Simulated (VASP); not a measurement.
Method: LDA (Ceperley-Alder, Perdew-Zunger) with spin-orbit coupling, VASP's LDA PAW potentials (set 64) (plane waves; VASP 6.6.1).

VASP ran on this input.

INCAR:
```
# general
SYSTEM      =  InAs
PREC        =  Accurate
ENCUT       =  400
LREAL       =  .FALSE.
LASPH       =  .TRUE.

# electronic loop
EDIFF       =  1E-6
NELM        =  100
ALGO        =  Normal
LMAXMIX     =  4

# smearing
ISMEAR      =  0
SIGMA       =  0.05

# functional
GGA_COMPAT  =  .FALSE.

# spin
MAGMOM      =  0 0 0 0 0 0
LSORBIT     =  .TRUE.

# output
LWAVE       =  .FALSE.
LCHARG      =  .FALSE.
```

**POSCAR**
```
InAs
4.2649290
  0.0000000000   0.7071068396   0.7071068396
  0.7071068396   0.0000000000   0.7071068396
  0.7071068396   0.7071068396   0.0000000000
In As
1 1
Cart
  1.0606602594   1.0606602594   1.0606602594
  0.0000000000   0.0000000000   0.0000000000
```

**KPOINTS**
```
Regular mesh
0
gamma
  10 10 10
0 0 0
```

KPOINTS_OPT:
```
k-points along high-symmetry lines
8
Line-mode
Reciprocal
  0.000000   0.000000   0.000000 ! GAMMA
 -0.500000  -0.500000   0.000000 ! X

 -0.500000  -0.500000   0.000000 ! X
 -0.375000  -0.375000   0.250000 ! U

 -0.375000   0.000000   0.375000 ! K
  0.000000   0.000000   0.000000 ! GAMMA

  0.000000   0.000000   0.000000 ! GAMMA
  0.000000   0.000000   0.500000 ! L

  0.000000   0.000000   0.500000 ! L
 -0.500000  -0.250000   0.250000 ! W

 -0.500000  -0.250000   0.250000 ! W
 -0.500000  -0.500000   0.000000 ! X
```

POTCAR, in this order: In_d As (LDA.64 set). Program: vasp_ncl.

Output

**OUTCAR**
```
 ion  position               nearest neighbor table
   1  0.750  0.750  0.750-   2 2.61   2 2.61   2 2.61   2 2.61
   2  0.000  0.000  0.000-   1 2.61   1 2.61   1 2.61   1 2.61
  LATTYP: Found a face centered cubic cell.
 ALAT       =     6.0315209326
 Subroutine PRICEL returns:
 Original cell was already a primitive cell.
 Subroutine GETGRP returns: Found 24 space group operations
The static configuration has the point symmetry T_d .
The dynamic configuration has the point symmetry T_d .
The overall configuration has the point symmetry T_d .
 Subroutine INISYM returns: Found 24 space group operations
 Subroutine IBZKPT returns following result:
 Found     73 irreducible k-points:

 Following reciprocal coordinates:
            Coordinates               Weight
  0.000000  0.000000  0.000000      1.000000
  0.100000  0.000000  0.000000      4.000000
 -0.100000  0.000000  0.000000      4.000000
  0.200000  0.000000  0.000000      4.000000
 -0.200000  0.000000  0.000000      4.000000
  0.300000  0.000000  0.000000      4.000000
 -0.300000  0.000000  0.000000      4.000000
  0.400000  0.000000  0.000000      4.000000
 -0.400000  0.000000  0.000000      4.000000
  0.500000  0.000000  0.000000      4.000000
  0.100000  0.100000  0.000000      6.000000
  0.200000  0.100000  0.000000     12.000000
 -0.200000 -0.100000  0.000000     12.000000
  0.300000  0.100000  0.000000     12.000000
 -0.300000 -0.100000  0.000000     12.000000
  0.400000  0.100000  0.000000     12.000000
 -0.400000 -0.100000  0.000000     12.000000
  0.500000  0.100000  0.000000     12.000000
  0.500000 -0.100000  0.000000     12.000000
 -0.400000  0.100000  0.000000     12.000000
  0.400000 -0.100000  0.000000     12.000000
 -0.300000  0.100000  0.000000     12.000000
  0.300000 -0.100000  0.000000     12.000000
 -0.200000  0.100000  0.000000     12.000000
  0.200000 -0.100000  0.000000     12.000000
 -0.100000  0.100000  0.000000     12.000000
  0.200000  0.200000  0.000000      6.000000
  0.300000  0.200000  0.000000     12.000000
 -0.300000 -0.200000  0.000000     12.000000
  0.400000  0.200000  0.000000     12.000000
 -0.400000 -0.200000  0.000000     12.000000
  0.500000  0.200000  0.000000     12.000000
  0.500000 -0.200000  0.000000     12.000000
 -0.400000  0.200000  0.000000     12.000000
  0.400000 -0.200000  0.000000     12.000000
 -0.300000  0.200000  0.000000     12.000000
  0.300000 -0.200000  0.000000     12.000000
 -0.200000  0.200000  0.000000     12.000000
  0.300000  0.300000  0.000000      6.000000
  0.400000  0.300000  0.000000     12.000000
   k-points           NKPTS =     73   k-points in BZ     NKDIM =     73   number of bands    NBANDS=     26
   number of dos      NEDOS =    301   number of ions     NIONS =      2
   total plane-waves  NPLWV =  21952
   dimension x,y,z NGX =    28 NGY =   28 NGZ =   28
   dimension x,y,z NGXF=    56 NGYF=   56 NGZF=   56
   ions per type =               1   1
   PREC   = accura    normal or accurate (medium, high low for compatibility)
   ISTART =      0    job   : 0-new  1-cont  2-samecut
   ICHARG =      2    charge: 1-file 2-atom 10-const
   ISPIN  =      1    spin polarized calculation?
   LNONCOLLINEAR =      T non collinear calculations
   LSORBIT =      T    spin-orbit coupling
   INIWAV =      1    electr: 0-lowe 1-rand  2-diag
   ENCUT  =  400.0 eV  29.40 Ry    5.42 a.u.   6.96  6.96  6.96*2*pi/ulx,y,z
   NELM   =    100;   NELMIN=  2; NELMDL= -5     # of ELM steps
   EDIFF  = 0.1E-05   stopping-criterion for ELM
   LREAL  =      F    real-space projection
   NLSPLINE    = F    spline interpolate recip. space projectors
...
```

File OSZICAR:
```
       N       E                     dE             d eps       ncg     rms          rms(c)
DAV:   1     0.135297100403E+03    0.13530E+03   -0.72304E+03  3796   0.131E+03
DAV:   2     0.384791565058E+01   -0.13145E+03   -0.12748E+03  3842   0.337E+02
DAV:   3    -0.891282786658E+01   -0.12761E+02   -0.12582E+02  4920   0.124E+02
DAV:   4    -0.937656950991E+01   -0.46374E+00   -0.46232E+00  4372   0.254E+01
DAV:   5    -0.939643449976E+01   -0.19865E-01   -0.19861E-01  5904   0.476E+00    0.487E+00
DAV:   6    -0.912091843861E+01    0.27552E+00   -0.38802E-01  5248   0.131E+01    0.267E+00
DAV:   7    -0.908524880421E+01    0.35670E-01   -0.17992E-01  5842   0.386E+00    0.788E-01
DAV:   8    -0.908165844142E+01    0.35904E-02   -0.13521E-02  5560   0.176E+00    0.569E-01
DAV:   9    -0.908107140748E+01    0.58703E-03   -0.17959E-03  5248   0.352E-01    0.207E-01
DAV:  10    -0.908100282297E+01    0.68585E-04   -0.79345E-04  5312   0.623E-01    0.878E-02
DAV:  11    -0.908097039637E+01    0.32427E-04   -0.14779E-04  5190   0.257E-01    0.200E-02
DAV:  12    -0.908097268436E+01   -0.22880E-05   -0.19351E-05  4934   0.424E-02    0.154E-02
DAV:  13    -0.908097231529E+01    0.36907E-06   -0.72053E-07  3012   0.978E-03
   1 F= -.90809723E+01 E0= -.90809440E+01  d E =-.566665E-04  mag=     0.0000     0.0000     0.0000
       N       E                     dE             ncg
```

**OUTCAR**
```
------------------------ aborting loop because EDIFF is reached ----------------------------------------
  FORCE on cell =-STRESS in cart. coord.  units (eV):
  Direction    XX          YY          ZZ          XY          YZ          ZX
  --------------------------------------------------------------------------------------
  Total       -0.0188507     -0.0188507     -0.0188507      0.0000000     -0.0000000      0.0000000
  in kB       -0.5505760     -0.5505760     -0.5505760      0.0000000     -0.0000000      0.0000000
  external PRESSURE =      -0.5505760 kB  Pullay stress =       0.0000000 kB
  volume of cell :       54.86
      direct lattice vectors                 reciprocal lattice vectors
     0.000000000  3.015760466  3.015760466    -0.165795661  0.165795661  0.165795661
     3.015760466  0.000000000  3.015760466     0.165795661 -0.165795661  0.165795661
     3.015760466  3.015760466  0.000000000     0.165795661  0.165795661 -0.165795661
  FREE ENERGIE OF THE ION-ELECTRON SYSTEM (eV)
  ---------------------------------------------------
  free  energy   TOTEN  =        -9.0809723153 eV

  energy  without entropy=       -9.0809156488  energy(sigma->0) =       -9.08094398

 Ion:    1  E_soc:     -0.0768472

 Ion:    2  E_soc:     -0.0277786
```
(Selected blocks of OUTCAR.)

**OUTCAR**
```
 val. band max:        4.5320996959   @ k =   0.0000   0.0000   0.0000

 cond. band min:       5.2381261836   @ k =   0.5000   0.0000   0.0000


 Fermi energy:         4.5321392925

 k-point     1 :       0.0000    0.0000    0.0000
  band No.  band energies     occupation
      1     -10.4138      1.00000
      2     -10.4138      1.00000
      3     -10.4138      1.00000
      4     -10.4138      1.00000
      5      -9.6215      1.00000
      6      -9.6215      1.00000
      7      -9.5308      1.00000
      8      -9.5308      1.00000
      9      -9.5308      1.00000
     10      -9.5308      1.00000
     11      -7.5478      1.00000
     12      -7.5478      1.00000
     13       4.0623      1.00000
     14       4.0623      1.00000
     15       4.1758      1.00000
     16       4.1758      1.00000
     17       4.5321      0.50045
     18       4.5321      0.50045
     19       4.5321      0.50045
     20       4.5321      0.50045
     21       7.9246      0.00000
     22       7.9246      0.00000
     23       8.3949      0.00000
     24       8.3949      0.00000
     25       8.3949      0.00000
     26       8.3949      0.00000

 k-point     2 :       0.1000    0.0000    0.0000
  band No.  band energies     occupation
      1     -10.4166      1.00000
      2     -10.4166      1.00000
      3     -10.4158      1.00000
      4     -10.4101      1.00000
      5      -9.6244      1.00000
      6      -9.6244      1.00000
      7      -9.5364      1.00000
      8      -9.5364      1.00000
      9      -9.5312      1.00000
     10      -9.5241      1.00000
     11      -7.4407      1.00000
     12      -7.4407      1.00000
     13       2.8143      1.00000
     14       2.8143      1.00000
     15       4.1557      1.00000
     16       4.1557      1.00000
     17       4.3964      0.99994
     18       4.4050      0.99984
     19       5.2807      0.00000
     20       5.2807      0.00000
     21       8.1173      0.00000
     22       8.1173      0.00000
...
```

The structure comes from a computed database's InAs entry (F-43m); how it stands against other phases isn't given here. It was relaxed first. The band edges that OUTCAR prints don't bound a gap: the fourfold level at Γ is half filled, so InAs comes out without a gap at this level, whereas real InAs is a semiconductor.
